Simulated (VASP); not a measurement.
OSZICAR of a VASP run on SiS$_{2}$ (space group Ibam):

File OSZICAR:
```
...
RMM:   3    -0.184097843225E+01    0.21168E+00   -0.39856E-01  3112   0.254E+00    0.135E+00
RMM:   4    -0.187002282310E+01   -0.29044E-01   -0.19039E-01  3279   0.179E+00    0.430E-01
RMM:   5    -0.189642974788E+01   -0.26407E-01   -0.11623E-02  3185   0.587E-01    0.790E-02
RMM:   6    -0.190078487450E+01   -0.43551E-02   -0.87708E-04  3240   0.154E-01    0.294E-02
RMM:   7    -0.190275760027E+01   -0.19727E-02   -0.62234E-04  3434   0.102E-01    0.310E-02
RMM:   8    -0.190235331639E+01    0.40428E-03   -0.13765E-04  3171   0.529E-02    0.330E-03
RMM:   9    -0.190225744859E+01    0.95868E-04   -0.47198E-06  3270   0.130E-02    0.754E-04
RMM:  10    -0.190231315953E+01   -0.55711E-04    0.44563E-07  3267   0.224E-03    0.411E-04
RMM:  11    -0.190229958694E+01    0.13573E-04    0.16100E-06  3424   0.666E-04    0.368E-04
RMM:  12    -0.190230359518E+01   -0.40082E-05    0.45405E-07  3252   0.356E-04    0.117E-04
RMM:  13    -0.190230630659E+01   -0.27114E-05    0.64322E-07  3375   0.231E-04    0.258E-05
RMM:  14    -0.190230558273E+01    0.72386E-06    0.21077E-07  1889   0.811E-05    0.889E-06
 Linear response DOF=           6
 Linear response progress:
  Degree of freedom:   1/  6
       N       E                     dE             d eps       ncg     rms          rms(c)
RMM:   1    -0.277905554438E-01   -0.27791E-01    0.24752E-02  7567   0.119E+00
RMM:   2    -0.221705984988E-01    0.56200E-02   -0.36215E-03  4534   0.369E-01    0.262E-01
RMM:   3    -0.219667030910E-01    0.20390E-03   -0.37457E-04  4725   0.953E-02    0.134E-01
RMM:   4    -0.218844027814E-01    0.82300E-04   -0.19737E-04  4742   0.674E-02    0.298E-02
RMM:   5    -0.218691503540E-01    0.15252E-04   -0.15069E-05  4766   0.185E-02    0.760E-03
RMM:   6    -0.218606326001E-01    0.85178E-05   -0.51460E-06  4804   0.724E-03    0.222E-03
RMM:   7    -0.218625599016E-01   -0.19273E-05   -0.29871E-07  4763   0.222E-03    0.516E-04
RMM:   8    -0.218621024717E-01    0.45743E-06   -0.43490E-07  4906   0.647E-04    0.151E-04
RMM:   9    -0.218620240131E-01    0.78459E-07    0.94762E-09  4891   0.239E-04    0.684E-05
RMM:  10    -0.218621349751E-01   -0.11096E-06    0.83957E-08  4971   0.908E-05    0.215E-05
RMM:  11    -0.218621541137E-01   -0.19139E-07    0.38202E-08  4987   0.358E-05    0.807E-06
RMM:  12    -0.218621433774E-01    0.10736E-07    0.77446E-09  5015   0.129E-05    0.419E-06
RMM:  13    -0.218621429907E-01    0.38675E-09    0.11388E-08  4876   0.562E-06    0.883E-07
 Linear response progress:
  Degree of freedom:   2/  6
       N       E                     dE             d eps       ncg     rms          rms(c)
RMM:   1    -0.269407548851E-01   -0.26941E-01    0.23314E-02  7516   0.116E+00
RMM:   2    -0.219039394667E-01    0.50368E-02   -0.34235E-03  4562   0.355E-01    0.251E-01
RMM:   3    -0.216867421767E-01    0.21720E-03   -0.31452E-04  4701   0.890E-02    0.131E-01
RMM:   4    -0.215777319899E-01    0.10901E-03   -0.19185E-04  4774   0.665E-02    0.268E-02
RMM:   5    -0.215598640800E-01    0.17868E-04   -0.14206E-05  4758   0.180E-02    0.716E-03
RMM:   6    -0.215521569835E-01    0.77071E-05   -0.33115E-06  4796   0.679E-03    0.214E-03
RMM:   7    -0.215545538155E-01   -0.23968E-05    0.37986E-07  4730   0.241E-03    0.513E-04
RMM:   8    -0.215536636140E-01    0.89020E-06   -0.45095E-07  4868   0.799E-04    0.189E-04
RMM:   9    -0.215535051548E-01    0.15846E-06    0.84324E-08  4929   0.324E-04    0.972E-05
RMM:  10    -0.215537381465E-01   -0.23299E-06   -0.11995E-07  4888   0.185E-04    0.297E-05
RMM:  11    -0.215537212765E-01    0.16870E-07   -0.63592E-09  4883   0.595E-05    0.103E-05
RMM:  12    -0.215537119190E-01    0.93576E-08   -0.10471E-08  4963   0.176E-05    0.459E-06
 Linear response progress:
  Degree of freedom:   3/  6
       N       E                     dE             d eps       ncg     rms          rms(c)
RMM:   1    -0.321205626071E-01   -0.32121E-01    0.23252E-02  7338   0.129E+00
RMM:   2    -0.236724159588E-01    0.84481E-02   -0.49148E-03  4572   0.388E-01    0.330E-01
RMM:   3    -0.233730776326E-01    0.29934E-03   -0.75808E-04  4730   0.122E-01    0.159E-01
RMM:   4    -0.233691801851E-01    0.38974E-05   -0.40749E-04  4834   0.820E-02    0.359E-02
RMM:   5    -0.233422028737E-01    0.26977E-04   -0.11990E-06  4721   0.263E-02    0.522E-03
RMM:   6    -0.233419037624E-01    0.29911E-06    0.71125E-06  4811   0.645E-03    0.320E-03
RMM:   7    -0.233439416067E-01   -0.20378E-05    0.20004E-06  4853   0.179E-03    0.101E-03
RMM:   8    -0.233437797509E-01    0.16186E-06    0.32844E-07  4873   0.694E-04    0.261E-04
RMM:   9    -0.233440086221E-01   -0.22887E-06   -0.32557E-07  4848   0.284E-04    0.815E-05
RMM:  10    -0.233441336268E-01   -0.12500E-06    0.98491E-09  4913   0.114E-04    0.336E-05
RMM:  11    -0.233441059401E-01    0.27687E-07    0.16985E-07  4914   0.436E-05    0.148E-05
RMM:  12    -0.233440963552E-01    0.95849E-08    0.61792E-08  5082   0.160E-05    0.433E-06
 Linear response progress:
  Degree of freedom:   4/  6
       N       E                     dE             d eps       ncg     rms          rms(c)
RMM:   1    -0.120088220898E+00   -0.12009E+00   -0.23170E-02  6265   0.213E+00
RMM:   2    -0.112900243896E+00    0.71880E-02   -0.57899E-03  4488   0.422E-01    0.237E-01
RMM:   3    -0.113000200737E+00   -0.99957E-04   -0.55723E-04  4708   0.114E-01    0.120E-01
RMM:   4    -0.113208148259E+00   -0.20795E-03   -0.24199E-04  4746   0.669E-02    0.249E-02
RMM:   5    -0.113179107256E+00    0.29041E-04   -0.24212E-05  4772   0.227E-02    0.855E-03
RMM:   6    -0.113191241758E+00   -0.12135E-04   -0.10012E-06  4836   0.531E-03    0.518E-03
RMM:   7    -0.113197257349E+00   -0.60156E-05    0.74790E-07  4815   0.243E-03    0.103E-03
RMM:   8    -0.113197485884E+00   -0.22854E-06    0.18052E-06  4866   0.799E-04    0.497E-04
RMM:   9    -0.113199048800E+00   -0.15629E-05    0.60624E-08  4870   0.349E-04    0.796E-05
RMM:  10    -0.113198919125E+00    0.12968E-06    0.34168E-07  4949   0.111E-04    0.510E-05
RMM:  11    -0.113198821847E+00    0.97278E-07   -0.79065E-08  5001   0.438E-05    0.146E-05
RMM:  12    -0.113198817737E+00    0.41097E-08   -0.12975E-07  5252   0.167E-05    0.641E-06
RMM:  13    -0.113198822441E+00   -0.47044E-08   -0.61772E-08  4956   0.855E-06    0.349E-06
 Linear response progress:
  Degree of freedom:   5/  6
       N       E                     dE             d eps       ncg     rms          rms(c)
RMM:   1    -0.119948012970E+00   -0.11995E+00   -0.21996E-02  6282   0.212E+00
RMM:   2    -0.113404459530E+00    0.65436E-02   -0.54871E-03  4489   0.413E-01    0.227E-01
RMM:   3    -0.113478585277E+00   -0.74126E-04   -0.55839E-04  4690   0.114E-01    0.114E-01
RMM:   4    -0.113671557424E+00   -0.19297E-03   -0.23662E-04  4724   0.670E-02    0.248E-02
RMM:   5    -0.113647855901E+00    0.23702E-04   -0.22251E-05  4760   0.228E-02    0.855E-03
RMM:   6    -0.113661656477E+00   -0.13801E-04   -0.96071E-07  4830   0.553E-03    0.501E-03
RMM:   7    -0.113666353094E+00   -0.46966E-05    0.15489E-07  4836   0.233E-03    0.103E-03
RMM:   8    -0.113666561967E+00   -0.20887E-06    0.10650E-06  4878   0.767E-04    0.447E-04
RMM:   9    -0.113668026331E+00   -0.14644E-05   -0.33289E-08  4867   0.338E-04    0.732E-05
RMM:  10    -0.113667912983E+00    0.11335E-06    0.21317E-07  4981   0.108E-04    0.493E-05
RMM:  11    -0.113667803792E+00    0.10919E-06   -0.73254E-08  5010   0.401E-05    0.118E-05
RMM:  12    -0.113667795182E+00    0.86099E-08   -0.10850E-07  5290   0.167E-05    0.501E-06
RMM:  13    -0.113667797795E+00   -0.26124E-08   -0.55891E-08  4953   0.887E-06    0.285E-06
 Linear response progress:
  Degree of freedom:   6/  6
       N       E                     dE             d eps       ncg     rms          rms(c)
RMM:   1    -0.118246089450E+00   -0.11825E+00    0.97985E-03 10029   0.216E+00
RMM:   2    -0.113129446920E+00    0.51166E-02   -0.52663E-03  7100   0.410E-01    0.168E-01
RMM:   3    -0.113328069833E+00   -0.19862E-03   -0.11432E-03  7647   0.141E-01    0.818E-02
RMM:   4    -0.113628193394E+00   -0.30012E-03   -0.39554E-04  7890   0.778E-02    0.264E-02
RMM:   5    -0.113521791998E+00    0.10640E-03   -0.40985E-05  7646   0.293E-02    0.824E-03
RMM:   6    -0.113587031094E+00   -0.65239E-04   -0.78164E-06  7836   0.114E-02    0.497E-03
RMM:   7    -0.113578210927E+00    0.88202E-05   -0.34027E-07  7986   0.342E-03    0.740E-04
RMM:   8    -0.113575222614E+00    0.29883E-05   -0.83172E-08  8001   0.108E-03    0.465E-04
RMM:   9    -0.113579992473E+00   -0.47699E-05    0.22229E-07  7952   0.699E-04    0.108E-04
RMM:  10    -0.113579317599E+00    0.67487E-06    0.95489E-07  7990   0.202E-04    0.366E-05
RMM:  11    -0.113579297606E+00    0.19993E-07   -0.89565E-08  8289   0.578E-05    0.117E-05
RMM:  12    -0.113579321566E+00   -0.23960E-07    0.17020E-08  8522   0.274E-05    0.476E-06
RMM:  13    -0.113579333012E+00   -0.11446E-07    0.40255E-09  8200   0.127E-05    0.184E-06
RMM:  14    -0.113579317058E+00    0.15954E-07    0.83793E-09  7670   0.722E-06    0.615E-07
RMM:  15    -0.113579318496E+00   -0.14385E-08   -0.85721E-09  6298   0.509E-06    0.300E-07
 Linear response finished
```

Q: Which electronic solver shows in the log?

A: It is RMM-DIIS, which VASP uses here for the linear-response loops. The INCAR had ALGO = Normal, so these lines don't point to ALGO = Fast or VeryFast.

Q: Did the last linear-response loop converge? (Its energies are response values, not the crystal's total energy.)

A: Yes. Its last energy change, -0.14385E-08, is smaller in size than EDIFF = 1E-8, and it took 15 steps of the NELM = 100 allowed (LDA (Ceperley-Alder, Perdew-Zunger), plane waves, VASP's LDA PAW potentials (set 64)).

The structure comes from a computed database's SiS2 entry (Ibam); how it stands against other phases isn't given here. It was relaxed first, which changed the volume by -13 %.
